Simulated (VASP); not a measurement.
# LaP in VASP 6.6.1, single-point calculation

INCAR

```
IBRION = -1
LCHARG = .FALSE.
ISMEAR = -1
ENCUT = 520
SIGMA = 0.02
LASPH = .TRUE.
LREAL = .FALSE.
NBANDS = 15
NELM = 120
ISIF = 2
EDIFF = 1E-7
NSW = 0
LWAVE = .FALSE.
PREC = Normal
GGA = PE
```

KPOINTS

```
KPOINTS created by Atomic Simulation Environment
0
Gamma
6 6 6
0 0 0
```

POSCAR

```
La P
 1.0000000000000000
    -0.0663281797000000    3.3164089844000002    3.3164089844000002
     3.3164089844000002   -0.0663281797000000    3.3164089844000002
     3.2500808047000000    3.2500808047000000    0.0000000000000000
 La  P
   1   1
Cartesian
 -0.0000000000000000 -0.0000000000000000 -0.0265445434312248
  1.6250404023499998  1.6250404023499998  1.6847490356312247
```

The recommended PBE PAW datasets give the neutral cell 16 valence electrons.

Command

```
mpirun -np 1 vasp_std
```

Q: Predict the outcome of this run.

A: It converged. Results: gap between bands v and c on the k mesh 1.52 eV; least direct gap on the k mesh 1.54 eV; pressure -0.3 GPa. Band v is the last that the valence electrons fill when counted band by band, and c is the next.

OSZICAR

```
N       E                     dE             d eps       ncg     rms          rms(c)
DAV:   1     0.141727855095E+03    0.14173E+03   -0.55145E+03  1380   0.124E+03
DAV:   2     0.489763602177E+01   -0.13683E+03   -0.12473E+03  1730   0.188E+02
DAV:   3    -0.126355093607E+02   -0.17533E+02   -0.17216E+02  1956   0.110E+02
DAV:   4    -0.134086510422E+02   -0.77314E+00   -0.76993E+00  2614   0.185E+01
DAV:   5    -0.134375314526E+02   -0.28880E-01   -0.28868E-01  1877   0.335E+00    0.468E+00
DAV:   6    -0.125577064259E+02    0.87983E+00   -0.31011E+00  2370   0.723E+00    0.318E+00
DAV:   7    -0.125104820733E+02    0.47224E-01   -0.31320E-01  2481   0.299E+00    0.160E+00
DAV:   8    -0.125221337058E+02   -0.11652E-01   -0.82890E-02  2432   0.272E+00    0.383E-01
DAV:   9    -0.125233521130E+02   -0.12184E-02   -0.14821E-02  2682   0.105E+00    0.222E-01
DAV:  10    -0.125241397450E+02   -0.78763E-03   -0.17359E-03  2408   0.426E-01    0.954E-02
DAV:  11    -0.125243090545E+02   -0.16931E-03   -0.11272E-03  2563   0.289E-01    0.368E-02
DAV:  12    -0.125243258878E+02   -0.16833E-04   -0.23714E-04  2625   0.122E-01    0.948E-03
DAV:  13    -0.125243333477E+02   -0.74599E-05   -0.19710E-05  1871   0.319E-02    0.399E-03
DAV:  14    -0.125243336734E+02   -0.32561E-06   -0.20431E-06  2324   0.770E-03    0.974E-04
DAV:  15    -0.125243338318E+02   -0.15841E-06   -0.78294E-07  2260   0.526E-03    0.707E-04
DAV:  16    -0.125243337891E+02    0.42700E-07   -0.10561E-07  1469   0.259E-03
   1 F= -.12524334E+02 E0= -.12524334E+02  d E =-.523190E-12
```

On sound settings PBE gives a gap of 1.52 eV on its mesh and a pressure of -0.3 GPa for the intended cell.

Timing: the VASP run behind this (2 atoms in its input) took 31 s on one MPI rank of Intel Xeon Platinum 8488C. The host was shared with other jobs, which can slow a run.
